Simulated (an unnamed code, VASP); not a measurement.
# AlGaAs2 (CuAu-ordered zincblende type (invented)): VASP beside the unnamed code, part 2 of 2

Wanted: the spread between two codes on one cell, functional and k mesh. The cell is generated by rule, not measured, and may not be a known phase. Of the first pair: The cell is taken from a series of runs on this material, whose earlier steps may have relaxed, scaled, displaced or heated it; both programs get it as it stands.

VASP 6.6.1 and the unnamed code.

So far: The structure; VASP: relaxation of cell and atoms, PBEsol, pair 1; the unnamed code: relaxation of cell and atoms, PBEsol, pair 1; Comparison.

## Step 5: VASP: relaxation of cell and atoms, PBEsol, pair 2

Level of this step: PBEsol; plane waves and PAW (Al, Ga_d, As); invented cell (VASP).

The relaxed volume is the usual yardstick between codes: in a stiff, nearly cubic crystal its relative difference is about their pressure difference at one cell divided by the bulk modulus. Its start cell is another than that of the pair before, and may be another structure of the material.

The input, INCAR:

```
SYSTEM = AlGaAs2
PREC = Accurate
ENCUT = 500
EDIFF = 1E-07
NELM = 120
ISMEAR = 0
SIGMA = 0.02
LREAL = .FALSE.
ALGO = Normal
GGA = PS
NBANDS = 19
LORBIT = 11
LWAVE = .FALSE.
LCHARG = .FALSE.
ISIF = 3
IBRION = 2
NSW = 80
EDIFFG = -0.005
LASPH = .TRUE.
GGA_COMPAT = .FALSE.
NELMIN = 4
EFERMI = MIDGAP
```

The input, POSCAR:

```
AlGaAs2
1.0
    4.0130888731      0.0000000000      0.0000000000
    0.0000000000      4.0130888731      0.0000000000
    0.0000000000      0.0000000000      5.6673475759
Al Ga As
1 1 2
Direct
    0.0000000000      0.0000000000      0.0000000000
    0.5000000000      0.5000000000      0.5000000000
    0.0000000000      0.5000000000      0.2499199574
    0.5000000000      0.0000000000      0.7500800426
```

The input, KPOINTS:

```
Automatic mesh
0
Gamma
8 8 6
0 0 0
```

PAW data sets: Al, Ga_d and As (PBE family, release 64).

Run with:

```bash
$ mpirun -np 1 vasp_std
```

Numbers of over 12 decimals in the logs are rounded to 6 here.

What it wrote:

```text
[banner, memory and clock lines left out]
running    1 mpi-ranks, on    1 nodes
[...]
[... a notice as in an earlier step ...]

 LDA part: xc-table for (Slater+PW92), standard interpolation
 POSCAR, INCAR and KPOINTS ok, starting setup
[...]
entering main loop
       N       E                     dE             d eps       ncg     rms          rms(c)
DAV:   1     0.140172578031E+03    0.14017E+03   -0.11345E+04  2286   0.146E+03
DAV:   2    -0.438328712257E+01   -0.14456E+03   -0.13944E+03  2534   0.323E+02
DAV:   3    -0.191159540739E+02   -0.14733E+02   -0.14346E+02  2701   0.888E+01
DAV:   4    -0.195943615389E+02   -0.47841E+00   -0.47719E+00  2856   0.158E+01
[...]
DAV:  12    -0.191389508084E+02   -0.53025E-06   -0.29324E-06  3117   0.152E-02    0.379E-03
DAV:  13    -0.191389509384E+02   -0.13001E-06   -0.83868E-07  2554   0.598E-03    0.106E-03
DAV:  14    -0.191389509567E+02   -0.18222E-07   -0.29155E-08  1600   0.192E-03
   1 F= -.19138951E+02 E0= -.19138951E+02  d E =-.191390E+02
[...]
N       E                     dE             d eps       ncg     rms          rms(c)
DAV:   1    -0.191390438570E+02   -0.92919E-04   -0.12957E-03  3174   0.543E-01    0.532E-02
DAV:   2    -0.191389749686E+02    0.68888E-04   -0.14453E-04  3108   0.220E-01    0.245E-02
DAV:   3    -0.191389570420E+02    0.17927E-04   -0.26976E-05  3262   0.755E-02    0.551E-03
DAV:   4    -0.191389552410E+02    0.18010E-05   -0.29520E-06  2870   0.197E-02    0.208E-03
DAV:   5    -0.191389549300E+02    0.31096E-06   -0.18111E-07  1717   0.494E-03    0.500E-04
DAV:   6    -0.191389549155E+02    0.14501E-07   -0.58614E-08  1344   0.341E-03
   2 F= -.19138955E+02 E0= -.19138955E+02  d E =-.395884E-05
 trial-energy change:   -0.000004  1 .order   -0.000005   -0.000015    0.000004
 step:   0.6834(harm=  0.7747)  dis= 0.00005  next Energy=   -19.138956 (dE=-0.469E-05)
 reached required accuracy - stopping structural energy minimisation
```

OUTCAR, selected parts (step 5):

```text
  Total       -0.0058113     -0.0058113     -0.0066175      0.0000000      0.0000000      0.0000000
  in kB       -0.1019359     -0.1019359     -0.1160781      0.0000000      0.0000000      0.0000000
  external PRESSURE =      -0.1066500 kB  Pullay stress =       0.0000000 kB

 POSITION                                       TOTAL-FORCE (eV/Angst)
 -----------------------------------------------------------------------------------
      0.00000      4.01409      0.00000         0.000000      0.000000      0.000000
      2.00705      2.00705      2.83433        -0.000000      0.000000      0.000000
      0.00000      2.00705      1.41678         0.000000      0.000000      0.000437
      2.00705      4.01409      4.25187        -0.000000     -0.000000     -0.000437
 -----------------------------------------------------------------------------------
    total drift:                                0.000000      0.000000      0.000000

  FREE ENERGIE OF THE ION-ELECTRON SYSTEM (eV)
  ---------------------------------------------------
  free  energy   TOTEN  =       -19.1389549155 eV

  energy  without entropy=      -19.1389549155  energy(sigma->0) =      -19.13895492

[... 2 parts as in an earlier step ...]

[... 2 further parts left out ...]
[key lines of the parts left out:]
E-fermi :   4.2173
```

## Step 6: unnamed code: relaxation of cell and atoms, PBEsol, pair 2

Its own start cell and the same functional, mesh and smearing now go to the unnamed code, which takes its cutoff from its data sets.

The two relaxations start from unlike cells of this crystal, so only their ends are compared.

The input, input.yaml:

```yaml
crystal:
  lattice:
    - [3.97634, 0.0, 0.0]
    - [0.0, 3.97634, 0.0]
    - [0.0, 0.0, 5.62339]
  atoms:
    - { symbol: Al, position: [0.0, 0.0, 0.0] }
    - { symbol: Ga, position: [0.5, 0.5, 0.5] }
    - { symbol: As, position: [0.0, 0.5, 0.25] }
    - { symbol: As, position: [0.5, 0.0, 0.75] }
kpoints:
  mp_grid: { grid: [8, 8, 6] }
hamiltonian:
  xc: pbesol
scf:
  occupations: { method: gaussian, width: 0.02 }
output:
  forces: true
  stress: true
  eigenvalues: true
  write_density: true
  write_potential: true
  elf: true
  volumetric_format: npy
relax:
  adjacent_minimum: "off"
  f_tol: 0.005
  max_steps: 80
  cell: { stress_tol: 0.05 }
```

Run with:

```bash
$ dft run input.yaml --threads 2 --pin off --max-ram 5120MiB --backend cpu --events-out ev --progress --plain --runs-dir out
```

What it wrote:

```text
[...]
Crystal: 4 atoms, lattice volume = 88.913 Å³
Basis set: ecut = 420 eV, 1739 PW (Γ), exchange–correlation on 54×54×80 points (8 copies of the dense FFT grid, shifted against one another)
Bands: 28, of which v1, the nominal top of the filled ones, is band 23 counted from 1 (22 counted from 0)
Symmetry: 8 space group operations
[...]
k-points: 60 of 384 (time reversal used)
[...]
--- Relaxed structure (3 steps of the walk, 3 accepted, 1 SCFs on fresh bases) ---
[...]
cell:  # Å, volume = 91.0248 Å³
    - [4.009491, 0, 0.0]
    - [0, 4.009491, 0.0]
    - [0.0, 0.0, 5.662146]
  atoms:
    - { symbol: Al, position: [0, 0.0, 0] }
    - { symbol: Ga, position: [0.5, 0.5, 0.5] }
    - { symbol: As, position: [0, 0.5, 0.249820] }
    - { symbol: As, position: [0.5, 0.0, 0.750180] }
[key lines of the parts left out:]
SCF converged after 7 iterations
Free energy (F): -13895.284089 eV
Fermi energy:    7.591444 eV
P = ⅓ Tr σ = 0.0132 GPa (0.132 kbar)
```

Run time: 10 s. Hardware: 2 threads of AMD EPYC 9R45 (Zen 5), shared host; peak memory 0.51 GiB.

## Step 7: Differences

What differs besides the data sets and the points named for the pairs above, as far as they apply: the data sets hold 46 valence electrons in the unnamed code (on its default PAW (the set named soft_2) files) and 26 in VASP. Total energies have different zeros and are not compared.

Compared:

```tsv
quantity	unnamed code	VASP	difference
volume (Å³)	91.02	91.34	-0.34 %
edge a after relaxation, in the typed setting (Å)	4.010	4.014	-0.11 %
edge c after relaxation, in the typed setting (Å)	5.662	5.669	-0.12 %
```

## Step 8: Summary of results

| Item | Value |
| --- | --- |
| difference in volume (relaxation of cell and atoms, PBEsol, pair 1) | -0.31 % |
| difference in volume (relaxation of cell and atoms, PBEsol, pair 2) | -0.34 % |

**Reading.** The difference in volume is -0.34 % (relaxation of cell and atoms, PBEsol, pair 2), within the 1.2 % picked in this series as the mark of a large difference, as far as the stopping tolerances let one tell. The data sets hold unlike numbers of valence electrons (46 in the unnamed code and 26 in VASP), so part of the differences may come from the potentials. Such differences can come from data sets, numerical settings and the points named under the comparisons, not from the functional's error against experiment.

[Lines on the potential files, build, host, timing and source positions are cut from VASP's logs without a mark.]

[Logs are printed without paths, hosts, clocks, repeated set-up lines and the standing remarks that a program may print on its own settings, such as how far it seeks lower states.]

[Hosts, paths, dates, database ids (printed as entryN), source tags and the programs' standing remarks are cut or masked in the printed files.]

[VASP runs that did not converge can be left out without a line of their own.]
